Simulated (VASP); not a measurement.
An input for Quantum ESPRESSO's pw.x (written as the equivalent of a VASP run, and not itself run):

```
&CONTROL
  calculation = 'scf'
  pseudo_dir = './pseudo'
  outdir = './out'
  tprnfor = .true.
  tstress = .true.
/
&SYSTEM
  ibrav = 0
  nat = 2
  ntyp = 2
  ecutwfc = 60.3
  occupations = 'smearing'
  smearing = 'gaussian'
  degauss = 0.003675
  input_dft = 'pbe'
/
&ELECTRONS
  conv_thr = 7.3e-09
  electron_maxstep = 100
/
ATOMIC_SPECIES
  Tl 204.380 Tl.upf
  Cl 35.450 Cl.upf
CELL_PARAMETERS angstrom
     3.8932628    0.0000000    0.0000000
     0.0000000    4.0100607    0.0000000
     0.0000000    0.0000000    3.8932628
ATOMIC_POSITIONS crystal
  Tl   0.0000000  0.0000000  0.0000000
  Cl   0.5000000  0.5000000  0.5000000
K_POINTS automatic
  6 6 6 0 0 0
```

**Question.** Write the VASP files for the same calculation (PBE).

**Answer.** This is not unique; one that fits is 
File KPOINTS:
```
Automatic mesh
0
Gamma
6 6 6
0 0 0
```

INCAR:
```
ALGO = Normal
EDIFF = 1E-7
ENCUT = 480
GGA = PE
ISIF = 2
ISMEAR = 0
LASPH = .TRUE.
LCHARG = .FALSE.
LMAXMIX = 4
LREAL = .FALSE.
LWAVE = .FALSE.
NELM = 100
PREC = Accurate
SIGMA = 0.05
SYSTEM = TlCl
```

POSCAR:
```
TlCl
1
    3.8932627683     0.0000000000     0.0000000000
    0.0000000000     4.0100606514     0.0000000000
    0.0000000000     0.0000000000     3.8932627683
Tl Cl
1 1
Direct
  0.0000000000   0.0000000000   0.0000000000
  0.5000000000   0.5000000000   0.5000000000
```

POTCAR, in this order: Tl_d Cl (PBE.64 set). Program: vasp_std.

Limits of the translation: the potentials are each code's own (VASP's PAW set, PseudoDojo norm-conserving files in pw.x), so ENCUT and ecutwfc are chosen apart and not converted; conv_thr bounds pw.x's estimated SCF error, while EDIFF bounds the energy change between steps.

The compound is TlCl in the CsCl type structure. This cell was strained or had an atom moved on purpose.
